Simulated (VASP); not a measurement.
# MgCdS2 (P3m1) in VASP: a series of runs

Runs on MgCdS2. Level: PBEsol. Tasks: single point, relaxation of cell and atoms.

Everything below comes from runs of VASP 6.6.1. Logs are shortened: lines on timing, memory, paths and dates and some standing lists are left out, and cuts for length are marked.

## Step 1: The cell of the first run

It takes space group P3m1 (No. 156, trigonal). The conventional cell has a = 4.074 Å, b = 4.074 Å, c = 13.159 Å, α = 90.00°, β = 90.00°, γ = 120.00°. Cd (site symmetry 3m) has 4 S at 2.51 to 2.52 Å within 3.3 Å. Cd (site symmetry 3m) has 4 S at 2.51 to 2.52 Å within 3.3 Å. Mg (site symmetry 3m) has 4 S at 2.45 to 2.46 Å within 3.2 Å. Mg (site symmetry 3m) has 4 S at 2.45 to 2.47 Å within 3.2 Å. Within 3.3 Å of S (site symmetry 3m) lie 4 Cd at 2.51 to 2.52 Å. S (site symmetry 3m) has 3 Mg at 2.46 Å and 1 Cd at 2.52 Å within 3.3 Å. Within 3.2 Å of S (site symmetry 3m) lie 4 Mg at 2.45 to 2.47 Å. Within 3.2 Å of S (site symmetry 3m) lie 1 Mg at 2.45 Å and 3 Cd at 2.51 Å.

## Step 2: Single point, PBEsol

INCAR

```
SYSTEM = MgCdS2
  ALGO = Normal
  EDIFF = 1E-6
  ENCUT = 520
  GGA = PS
  ISIF = 2
  ISMEAR = 0
  LASPH = .True.
  LCHARG = .False.
  LREAL = .False.
  LWAVE = .False.
  NBANDS = 36
  NELM = 100
  PREC = Accurate
  SIGMA = 0.1
```

KPOINTS

```
k-points
0
Gamma
  6 6 2
  0 0 0
```

POSCAR

```
MgCdS2
1.0
    4.0744199092      0.0000000000      0.0000000000
   -2.0372099546      3.5285511471      0.0000000000
    0.0000000000      0.0000000000     13.1590272565
Cd Mg S
2 2 4
Direct
    0.3333333333      0.6666666667     -0.0034595035
    0.6666666667      0.3333333333      0.2548015587
    0.3333333333      0.6666666667      0.5020381085
    0.6666666667      0.3333333333      0.7439116308
    0.3333333333      0.6666666667      0.1882109631
    0.6666666667      0.3333333333      0.4464892703
    0.3333333333      0.6666666667      0.6878799111
    0.6666666667      0.3333333333      0.9301280610
```

Potentials or basis: VASP PAW PBE potentials, release 64 (Cd, Mg, S).

On the command line:

```console
> cat potpaw_PBE.64/Cd/POTCAR potpaw_PBE.64/Mg/POTCAR potpaw_PBE.64/S/POTCAR > POTCAR
> mpirun -np 1 vasp_std > vasp.out
```

OUTCAR:

```text
SYSTEM = MgCdS2
   EDIFF = 1E-6
   ENCUT = 520
   GGA = PS
   ISIF = 2
   ISMEAR = 0
   LASPH = .True.
   LREAL = .False.
   NELM = 100
   PREC = Accurate

 ion  position               nearest neighbor table
   1  0.333  0.667  0.997-   8 2.51   8 2.51   8 2.51   5 2.52
   2  0.667  0.333  0.255-   5 2.51   5 2.51   5 2.51   6 2.52
   3  0.333  0.667  0.502-   7 2.45   6 2.46   6 2.46   6 2.46
   4  0.667  0.333  0.744-   8 2.45   7 2.47   7 2.47   7 2.47
   5  0.333  0.667  0.188-   2 2.51   2 2.51   2 2.51   1 2.52
   6  0.667  0.333  0.446-   3 2.46   3 2.46   3 2.46   2 2.52
   7  0.333  0.667  0.688-   3 2.45   4 2.47   4 2.47   4 2.47
   8  0.667  0.333  0.930-   4 2.45   1 2.51   1 2.51   1 2.51

  LATTYP: Found a hexagonal cell.
 ALAT       =     4.0744199092
 C/A-ratio  =     3.2296688976

  Lattice vectors:

 A1 = (   4.0744199092,   0.0000000000,   0.0000000000)
 A2 = (  -2.0372099546,   3.5285511471,   0.0000000000)
 A3 = (   0.0000000000,   0.0000000000,  13.1590272565)

Analysis of symmetry for initial positions (statically):
=====================================================================
 Subroutine PRICEL returns:
 Original cell was already a primitive cell.

 Routine SETGRP: Setting up the symmetry group for a
 hexagonal supercell.

 Subroutine GETGRP returns: Found  6 space group operations
 (whereof  6 operations were pure point group operations)
 out of a pool of 24 trial point group operations.

The static configuration has the point symmetry C_3v.

Analysis of symmetry for dynamics (positions and initial velocities):
=====================================================================
 Subroutine PRICEL returns:
 Original cell was already a primitive cell.

 Routine SETGRP: Setting up the symmetry group for a
 hexagonal supercell.

 Subroutine GETGRP returns: Found  6 space group operations
 (whereof  6 operations were pure point group operations)
 out of a pool of 24 trial point group operations.

The dynamic configuration has the point symmetry C_3v.

 Subroutine INISYM returns: Found  6 space group operations
 (whereof  6 operations are pure point group operations),
 and found     1 'primitive' translations

----------------------------------------------------------------------------------------

                                     Primitive cell

  volume of cell :     189.1847

  direct lattice vectors                    reciprocal lattice vectors
     4.074419909  0.000000000  0.000000000     0.245433711  0.141701219  0.000000000
    -2.037209955  3.528551147  0.000000000     0.000000000  0.283402439  0.000000000
     0.000000000  0.000000000 13.159027256     0.000000000  0.000000000  0.075993459

  length of vectors
     4.074419909  4.074419909 13.159027256     0.283402439  0.283402439  0.075993459

  position of ions in fractional coordinates (direct lattice)
     0.333333333  0.666666667  0.996540497
     0.666666667  0.333333333  0.254801559
     0.333333333  0.666666667  0.502038109
     0.666666667  0.333333333  0.743911631
     0.333333333  0.666666667  0.188210963
     0.666666667  0.333333333  0.446489270
     0.333333333  0.666666667  0.687879911
     0.666666667  0.333333333  0.930128061

  ion indices of the primitive-cell ions
   primitive index   ion index
                 1           1
                 2           2
                 3           3
                 4           4
                 5           5
                 6           6
                 7           7
                 8           8

----------------------------------------------------------------------------------------

 KPOINTS: k-points

Automatic generation of k-mesh.
 Grid dimensions read from file:
 generate k-points for:    6    6    2

 Generating k-lattice:

  Cartesian coordinates                     Fractional coordinates (reciprocal lattice)
     0.040905619  0.023616870  0.000000000     0.166666667 -0.000000000  0.000000000
     0.000000000  0.047233740  0.000000000     0.000000000  0.166666667  0.000000000
     0.000000000  0.000000000  0.037996730     0.000000000  0.000000000  0.500000000

  Length of vectors
     0.047233740  0.047233740  0.037996730

  Shift w.r.t. Gamma in fractional coordinates (k-lattice)
     0.000000000  0.000000000  0.000000000

 Subroutine IBZKPT returns following result:
 ===========================================

 Found     14 irreducible k-points:

 Following reciprocal coordinates:
            Coordinates               Weight
  0.000000  0.000000  0.000000      1.000000
  0.166667  0.000000  0.000000      6.000000
  0.333333  0.000000  0.000000      6.000000
  0.500000  0.000000  0.000000      3.000000
  0.166667  0.166667  0.000000      6.000000
  0.333333  0.166667  0.000000     12.000000
  0.333333  0.333333  0.000000      2.000000
  0.000000  0.000000  0.500000      1.000000
  0.166667  0.000000  0.500000      6.000000
  0.333333  0.000000  0.500000      6.000000
  0.500000  0.000000  0.500000      3.000000
  0.166667  0.166667  0.500000      6.000000
  0.333333  0.166667  0.500000     12.000000
  0.333333  0.333333  0.500000      2.000000
   k-points           NKPTS =     14   k-points in BZ     NKDIM =     14   number of bands    NBANDS=     36
   number of dos      NEDOS =    301   number of ions     NIONS =      8
   total plane-waves  NPLWV =  88200
   dimension x,y,z NGX =    30 NGY =   30 NGZ =   98
   dimension x,y,z NGXF=    60 NGYF=   60 NGZF=  196
   ions per type =               2   2   4
   NGX,Y,Z   is equivalent  to a cutoff of  12.24, 12.24, 12.38 a.u.
   NGXF,Y,Z  is equivalent  to a cutoff of  24.48, 24.48, 24.76 a.u.
 SYSTEM =  MgCdS2
   PREC   = accura    normal or accurate (medium, high low for compatibility)
   ISTART =      0    job   : 0-new  1-cont  2-samecut
   ICHARG =      2    charge: 1-file 2-atom 10-const
   ISPIN  =      1    spin polarized calculation?
   LNONCOLLINEAR =      F non collinear calculations
   LSORBIT =      F    spin-orbit coupling
   LASPH  =      T    aspherical Exc in radial PAW
   ENCUT  =  520.0 eV  38.22 Ry    6.18 a.u.   7.58  7.58 24.47*2*pi/ulx,y,z
   NELM   =    100;   NELMIN=  2; NELMDL= -5     # of ELM steps
   EDIFF  = 0.1E-05   stopping-criterion for ELM
   LREAL  =      F    real-space projection
[... 7 lines left out ...]
   TEBEG  =    0.0;   TEEND  =   0.0 temperature during run
   PSTRESS=    0.0 pullay stress
   NELECT =      52.0000    total number of electrons
   NUPDOWN=      -1.0000    fix difference up-down
   EMIN   =  10.00;   EMAX   =-10.00  energy-range for DOS
   EFERMI =   0.00;   METHOD = LEGACY
   ISMEAR =     0;   SIGMA  =   0.10  broadening in eV -4-tet -1-fermi 0-gaus
   EFERMI_NEDOS =   21; number of points for ismear=-14 and -15
   IALGO  =     38    algorithm
   IMIX   =      4    mixing-type and parameters
     AMIX     =   0.40;   BMIX     =  1.00
     AMIX_MAG =   1.60;   BMIX_MAG =  1.00
  volume/ion in A,a.u.               =      23.65       159.59
  Fermi-wavevector in a.u.,A,eV,Ry     =   1.064422  2.011466 15.415329  1.132995
  Thomas-Fermi vector in A             =   2.199940
   LORBIT       =      0    0 simple, 1 ext, 2 COOP (PROOUT), +10 PAW based schemes
   GGA     = PS    functional components
   LHFCALC =     F    Hartree Fock is set to
   AEXX    =    0.0000 exact exchange contribution
   IVDW    =     0    specifies the selected vdW correction
   LEPSILON=     F    determine dielectric tensor
   LRPA    =     F    only Hartree local field effects (RPA)
 non-spin polarized calculation
 Gauss-broadening in eV      SIGMA  =   0.10
  energy-cutoff  :      520.00
  volume of cell :      189.18
 maximum number of plane-waves:      5129
   NGX = 15   NGY = 15   NGZ = 49

 number of electron      52.0000014 magnetization

 Free energy of the ion-electron system (eV)
  ---------------------------------------------------
  ext. energy  EPLUGINS =         0.00000000
  ---------------------------------------------------
  free energy    TOTEN  =       -31.47314812 eV

  energy without entropy =      -31.47314812  energy(sigma->0) =      -31.47314812

 E-fermi :   1.8987     XC(G=0):  -9.0053

 val. band max:        1.4596925745   @ k =   0.0000   0.0000   0.0000
 cond. band min:       3.2289890786   @ k =   0.0000   0.0000   0.0000
 fundamental gap:      1.7692965041
 Fermi energy:         1.8987395767

 k-point     1 :       0.0000    0.0000    0.0000
  band No.  band energies     occupation
      1     -10.7939      2.00000
      2     -10.5078      2.00000
      3     -10.4362      2.00000
      4      -9.9995      2.00000
      5      -6.1622      2.00000
      6      -6.1622      2.00000
[... 28 lines left out ...]
     35       8.2982      0.00000
     36       8.3042      0.00000

 k-point     2 :       0.1667    0.0000    0.0000
  band No.  band energies     occupation
      1     -10.6931      2.00000
      2     -10.4267      2.00000
      3     -10.3425      2.00000
      4      -9.9314      2.00000
      5      -6.1151      2.00000
      6      -6.1088      2.00000
[... 28 lines left out ...]
     35       8.4758      0.00000
     36       8.5144      0.00000

 k-point     3 :       0.3333    0.0000    0.0000
  band No.  band energies     occupation
      1     -10.4894      2.00000
      2     -10.2610      2.00000
      3     -10.1329      2.00000
      4      -9.7931      2.00000
      5      -6.0487      2.00000
      6      -6.0360      2.00000
[... 28 lines left out ...]
     35       8.4998      0.00000
     36       8.8607      0.00000
[... 352 lines left out ...]
 k-point    13 :       0.3333    0.1667    0.5000
  band No.  band energies     occupation
      1     -10.3901      2.00000
      2     -10.1802      2.00000
      3     -10.0124      2.00000
      4      -9.7239      2.00000
      5      -6.0413      2.00000
      6      -5.9811      2.00000
[... 28 lines left out ...]
     35       8.1646      0.00000
     36       8.2770      0.00000

 k-point    14 :       0.3333    0.3333    0.5000
  band No.  band energies     occupation
      1     -10.3435      2.00000
      2     -10.1399      2.00000
      3      -9.9476      2.00000
      4      -9.6904      2.00000
      5      -6.0483      2.00000
      6      -5.9312      2.00000
[... 28 lines left out ...]
     35       8.2019      0.00000
     36       8.3193      0.00000

------------------------ aborting loop because EDIFF is reached ----------------------------------------

  FORCE on cell =-STRESS in cart. coord.  units (eV):
  Direction    XX          YY          ZZ          XY          YZ          ZX
  --------------------------------------------------------------------------------------
  -------------------------------------------------------------------------------------
  Total        0.1317696      0.1317696      0.2190428     -0.0000000      0.0000000     -0.0000000
  in kB        1.1159372      1.1159372      1.8550413     -0.0000000      0.0000000     -0.0000000
  external PRESSURE =       1.3623052 kB  Pullay stress =       0.0000000 kB

 VOLUME and BASIS-vectors are now :
 -----------------------------------------------------------------------------
  energy-cutoff  :      520.00
  volume of cell :      189.18
      direct lattice vectors                 reciprocal lattice vectors
     4.074419909  0.000000000  0.000000000     0.245433711  0.141701219  0.000000000
    -2.037209955  3.528551147  0.000000000     0.000000000  0.283402439  0.000000000
     0.000000000  0.000000000 13.159027256     0.000000000  0.000000000  0.075993459

 POSITION                                       TOTAL-FORCE (eV/Angst)
 -----------------------------------------------------------------------------------
     -0.00000      2.35237     13.11350         0.000000      0.000000     -0.023652
      2.03721      1.17618      3.35294         0.000000     -0.000000     -0.022504
     -0.00000      2.35237      6.60633        -0.000000      0.000000     -0.014339
      2.03721      1.17618      9.78915         0.000000     -0.000000     -0.023085
     -0.00000      2.35237      2.47667        -0.000000      0.000000      0.022814
      2.03721      1.17618      5.87536        -0.000000      0.000000      0.065030
     -0.00000      2.35237      9.05183        -0.000000      0.000000      0.016578
      2.03721      1.17618     12.23958        -0.000000      0.000000     -0.020842
 -----------------------------------------------------------------------------------
    total drift:                               -0.000000      0.000000      0.000761

  FREE ENERGIE OF THE ION-ELECTRON SYSTEM (eV)
  ---------------------------------------------------
  free  energy   TOTEN  =       -31.4731481219 eV

  energy  without entropy=      -31.4731481219  energy(sigma->0) =      -31.47314812
```

It took 64 s on 1 thread of AMD EPYC 9R45 (Zen 5), shared host; peak memory 0.29 GiB.

What came out:

* Free energy: -31.4731 eV
* Pressure: 0.1 GPa
* Largest force: 0.065 eV/Å
* Band gap on the k mesh: 1.77 eV, direct

Forces on the atoms (eV/Å):
```
Cd   0.000  0.000 -0.024
Cd   0.000  0.000 -0.023
Mg   0.000  0.000 -0.014
Mg   0.000  0.000 -0.023
S    0.000  0.000  0.023
S    0.000  0.000  0.065
S    0.000  0.000  0.017
S    0.000  0.000 -0.021
```

Levels at points of the mesh, in eV from the valence-band top:
| k point | band 22 | band 23 | band 24 | band 25 | band 26 | band 27 | band 28 | band 29 | band 30 | band 31 |
| --- | --- | --- | --- | --- | --- | --- | --- | --- | --- | --- |
| (0.00, 0.00, 0.00) | -0.38 | -0.38 | -0.26 | 0.00 | 0.00 | 1.77 | 3.00 | 3.64 | 3.94 | 6.30 |
| (0.50, 0.00, 0.00) | -1.46 | -1.38 | -1.36 | -1.29 | -0.79 | 3.49 | 3.55 | 4.02 | 4.43 | 4.79 |
| (0.00, 0.00, 0.50) | -0.84 | -0.37 | -0.37 | -0.01 | -0.01 | 2.27 | 2.79 | 3.47 | 3.89 | 6.34 |
| (0.50, 0.00, 0.50) | -1.65 | -1.34 | -1.15 | -1.09 | -0.86 | 3.20 | 3.78 | 4.00 | 4.16 | 5.43 |

Caveat: the PAW data sets were made with another functional, which shifts forces and pressure a little.

(Continued in part 2 of 2.)
